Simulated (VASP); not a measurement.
Q: What does VASP with PBE GGA, VASP's PBE PAW potentials (set 64) give for B (alpha)?

A: 
```json
{
  "space_group": "R-3m (166)",
  "cell": "a = b = 4.900 Å, c = 12.545 Å, α = β = 90.00°, γ = 120.00°",
  "volume_per_atom": "7.25 Å³/atom",
  "density": "2.48 g/cm³"
}
```

The solid is elemental boron in the alpha (rhombohedral) structure. It was relaxed first. Symmetry was kept, so distortions that lower it aren't found.
